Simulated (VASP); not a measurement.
Method: optB86b-vdW, VASP's PBE PAW potentials (set 64) (plane waves; VASP).

VASP ran on this input.

### KPOINTS
```
Automatic mesh
0
Gamma
7 7 10
0 0 0
```

### INCAR
```
LASPH  =  T   # aspherical one-centre terms
IBRION  =  2   # conjugate gradients
ENCUT  =  520
PREC  =  Accurate
ALGO  =  Normal
AGGAC  =  0.0
ISIF  =  4
LREAL  =  F
LUSE_VDW  =  T
PARAM2  =  1.0
SYSTEM  =  IrO2
LCHARG  =  F
EDIFF  =  1E-7
PARAM1  =  0.1234
GGA  =  MK
ISMEAR  =  1   # Methfessel-Paxton
LMAXMIX  =  6   # l cut-off of mixed one-centre charges
NSW  =  30
NELM  =  100
SIGMA  =  0.1   # width (eV)
LWAVE  =  F
EDIFFG  =  -0.01   # ionic stop
```

File POSCAR:
```
IrO2
1
    4.5997909542     0.0000000000     0.0000000000
    0.0000000000     4.5997909542     0.0000000000
    0.0000000000     0.0000000000     3.2502448436
Ir O
2 4
Direct
  0.0000000000   0.0000000000   0.0000000000
  0.5000000000   0.5000000000   0.5000000000
  0.3087027517   0.3087027517   0.0000000000
  0.8087027517   0.1912972483   0.5000000000
  0.1912972483   0.8087027517   0.5000000000
  0.6912972483   0.6912972483   0.0000000000
```

POTCAR, in this order: Ir O (PBE.64 set). Program: vasp_std.

Output of the run:

File OSZICAR:
```
       N       E                     dE             d eps       ncg     rms          rms(c)
DAV:   1     0.484734894212E+03    0.48473E+03   -0.21517E+04  3000   0.166E+03
DAV:   2     0.243418724627E+02   -0.46039E+03   -0.45119E+03  3048   0.471E+02
DAV:   3    -0.367304549835E+02   -0.61072E+02   -0.59488E+02  4443   0.161E+02
DAV:   4    -0.395521357298E+02   -0.28217E+01   -0.27409E+01  3772   0.332E+01
DAV:   5    -0.396339368131E+02   -0.81801E-01   -0.81734E-01  3982   0.620E+00    0.421E+01
DAV:   6    -0.326146815543E+02    0.70193E+01   -0.58104E+01  4511   0.650E+01    0.215E+01
DAV:   7    -0.315243228620E+02    0.10904E+01   -0.85301E+00  4593   0.339E+01    0.129E+01
DAV:   8    -0.314124239336E+02    0.11190E+00   -0.91700E-01  4736   0.103E+01    0.170E+00
DAV:   9    -0.314069059076E+02    0.55180E-02   -0.32829E-02  3813   0.160E+00    0.795E-01
DAV:  10    -0.314024707961E+02    0.44351E-02   -0.14193E-02  4555   0.145E+00    0.160E-01
DAV:  11    -0.314022580881E+02    0.21271E-03   -0.21252E-03  3680   0.313E-01    0.529E-02
DAV:  12    -0.314022692288E+02   -0.11141E-04   -0.87180E-05  3854   0.113E-01    0.285E-02
DAV:  13    -0.314022683307E+02    0.89803E-06   -0.15795E-05  3673   0.329E-02    0.765E-03
DAV:  14    -0.314022683481E+02   -0.17395E-07   -0.66728E-07  4317   0.717E-03
   1 F= -.31402268E+02 E0= -.31402373E+02  d E =-.314023E+02
       N       E                     dE             d eps       ncg     rms          rms(c)
DAV:   1    -0.314339303175E+02   -0.31662E-01   -0.35068E+00  3000   0.146E+01    0.151E+00
DAV:   2    -0.314182944144E+02    0.15636E-01   -0.10855E-01  4042   0.304E+00    0.874E-01
DAV:   3    -0.314084258900E+02    0.98685E-02   -0.15390E-02  4019   0.996E-01    0.266E-01
DAV:   4    -0.314080666742E+02    0.35922E-03   -0.31665E-03  4137   0.467E-01    0.917E-02
DAV:   5    -0.314080411318E+02    0.25542E-04   -0.24642E-04  4000   0.176E-01    0.343E-02
DAV:   6    -0.314080378862E+02    0.32455E-05   -0.22579E-05  4073   0.375E-02    0.123E-02
DAV:   7    -0.314080387492E+02   -0.86298E-06   -0.38099E-06  4197   0.171E-02    0.524E-03
DAV:   8    -0.314080389515E+02   -0.20232E-06   -0.37924E-07  3252   0.611E-03    0.146E-03
DAV:   9    -0.314080389709E+02   -0.19334E-07   -0.42567E-08  1911   0.225E-03
   2 F= -.31408039E+02 E0= -.31408514E+02  d E =-.577062E-02
       N       E                     dE             d eps       ncg     rms          rms(c)
DAV:   1    -0.314137084523E+02   -0.56695E-02   -0.43494E-01  3000   0.513E+00    0.535E-01
DAV:   2    -0.314117181182E+02    0.19903E-02   -0.13516E-02  4073   0.106E+00    0.310E-01
DAV:   3    -0.314104774646E+02    0.12407E-02   -0.19534E-03  3975   0.356E-01    0.913E-02
DAV:   4    -0.314104426881E+02    0.34777E-04   -0.39209E-04  3992   0.157E-01    0.290E-02
DAV:   5    -0.314104403093E+02    0.23789E-05   -0.27479E-05  3935   0.558E-02    0.116E-02
DAV:   6    -0.314104399632E+02    0.34606E-06   -0.26722E-06  4062   0.135E-02    0.389E-03
DAV:   7    -0.314104400703E+02   -0.10707E-06   -0.31885E-07  2571   0.478E-03    0.169E-03
DAV:   8    -0.314104401069E+02   -0.36568E-07   -0.32839E-08  1819   0.197E-03
   3 F= -.31410440E+02 E0= -.31410786E+02  d E =-.817176E-02
       N       E                     dE             d eps       ncg     rms          rms(c)
DAV:   1    -0.314113633070E+02   -0.92324E-03   -0.33771E-01  3000   0.452E+00    0.212E-01
DAV:   2    -0.314115761380E+02   -0.21283E-03   -0.67851E-03  3970   0.730E-01    0.118E-01
DAV:   3    -0.314114682964E+02    0.10784E-03   -0.17604E-04  4025   0.994E-02    0.611E-02
DAV:   4    -0.314114446448E+02    0.23652E-04   -0.46327E-05  4398   0.559E-02    0.182E-02
DAV:   5    -0.314114442407E+02    0.40416E-06   -0.45542E-06  4438   0.241E-02    0.771E-03
DAV:   6    -0.314114442618E+02   -0.21073E-07   -0.34823E-07  2471   0.545E-03
   4 F= -.31411444E+02 E0= -.31411778E+02  d E =-.100415E-02
       N       E                     dE             d eps       ncg     rms          rms(c)
DAV:   1    -0.314114889449E+02   -0.44704E-04   -0.26741E-02  3003   0.127E+00    0.594E-02
DAV:   2    -0.314115062163E+02   -0.17271E-04   -0.53927E-04  3991   0.206E-01    0.331E-02
DAV:   3    -0.314114977713E+02    0.84451E-05   -0.13735E-05  3996   0.276E-02    0.171E-02
DAV:   4    -0.314114959603E+02    0.18110E-05   -0.35508E-06  4126   0.148E-02    0.470E-03
DAV:   5    -0.314114959307E+02    0.29591E-07   -0.28119E-07  2343   0.610E-03
   5 F= -.31411496E+02 E0= -.31411827E+02  d E =-.105582E-02
```

OUTCAR:
```
------------------------ aborting loop because EDIFF is reached ----------------------------------------
  FORCE on cell =-STRESS in cart. coord.  units (eV):
  Direction    XX          YY          ZZ          XY          YZ          ZX
  --------------------------------------------------------------------------------------
  Total       -5.9948328     -5.9948328     -5.9988088      0.0000000      0.0000000      0.0000000
  in kB     -139.6675100   -139.6675100   -139.7601432      0.0000000      0.0000000      0.0000000
  external PRESSURE =    -139.6983878 kB  Pullay stress =       0.0000000 kB
  volume of cell :       68.77
      direct lattice vectors                 reciprocal lattice vectors
     4.620956397 -0.000000000  0.000000000     0.216405418  0.000000000  0.000000000
    -0.000000000  4.620956397  0.000000000     0.000000000  0.216405418  0.000000000
     0.000000000  0.000000000  3.220538732     0.000000000  0.000000000  0.310507056
  FREE ENERGIE OF THE ION-ELECTRON SYSTEM (eV)
  ---------------------------------------------------
  free  energy   TOTEN  =       -31.4114959307 eV

  energy  without entropy=      -31.4124886695  energy(sigma->0) =      -31.41182684

 reached required accuracy - stopping structural energy minimisation
```
(Selected blocks of OUTCAR.)

CONTCAR:
```
IrO2
   1.00000000000000
     4.6209563965853349   -0.0000000000000000    0.0000000000000000
    -0.0000000000000000    4.6209563965853349    0.0000000000000000
     0.0000000000000000    0.0000000000000000    3.2205387319081620
  Ir              O
     2     4
Direct
     1.0000000000000000    0.0000000000000000    0.0000000000000000
     0.5000000000000000    0.5000000000000000    0.5000000000000000
     0.3084024810836833    0.3084024810836833    0.0000000000000000
     0.8084024810836833    0.1915975189163166    0.5000000000000000
     0.1915975189163166    0.8084024810836833    0.5000000000000000
     0.6915975189163167    0.6915975189163167    0.0000000000000000
```

**OUTCAR**
```
 val. band max:        5.0110204974   @ k =   0.4286   0.0000   0.1000

 cond. band min:       5.0409184417   @ k =   0.4286   0.4286   0.1000


 Fermi energy:         5.0235436162

 k-point     1 :       0.0000    0.0000    0.0000
  band No.  band energies     occupation
      1     -15.3888      2.00000
      2     -14.2846      2.00000
      3     -13.4192      2.00000
      4     -13.4192      2.00000
      5      -4.0370      2.00000
      6      -3.7507      2.00000
      7      -2.2673      2.00000
      8      -2.2673      2.00000
      9      -2.1007      2.00000
     10       0.3449      2.00000
     11       0.5400      2.00000
     12       0.5400      2.00000
     13       1.7963      2.00000
     14       2.4391      2.00000
     15       2.4391      2.00000
     16       2.6519      2.00000
     17       2.8164      2.00000
     18       2.8164      2.00000
     19       2.8306      2.00000
     20       2.9867      2.00000
     21       3.0527      2.00000
     22       5.4837     -0.00000
     23       6.1147     -0.00000
     24       8.8059      0.00000
     25       8.8174      0.00000

 k-point     2 :       0.1429    0.0000    0.0000
  band No.  band energies     occupation
      1     -15.3192      2.00000
      2     -14.2822      2.00000
      3     -13.5018      2.00000
      4     -13.4545      2.00000
      5      -3.8532      2.00000
      6      -3.6143      2.00000
      7      -2.2524      2.00000
      8      -2.2442      2.00000
      9      -1.9757      2.00000
     10       0.2282      2.00000
     11       0.2799      2.00000
     12       0.2848      2.00000
     13       1.4538      2.00000
     14       1.8160      2.00000
     15       2.1849      2.00000
     16       2.8665      2.00000
     17       2.9058      2.00000
     18       2.9815      2.00000
     19       3.1418      2.00000
     20       3.2473      2.00000
     21       3.3060      2.00000
     22       5.8083     -0.00000
     23       5.9901     -0.00000
...
```

Unless said otherwise, spin-orbit coupling is left out, though it shifts the bands of the heavy elements here.

The compound is IrO2 in the rutile structure. This cell is one point of a volume scan, at 1.06 of the reference volume. Symmetry was kept, so distortions that lower it aren't found.
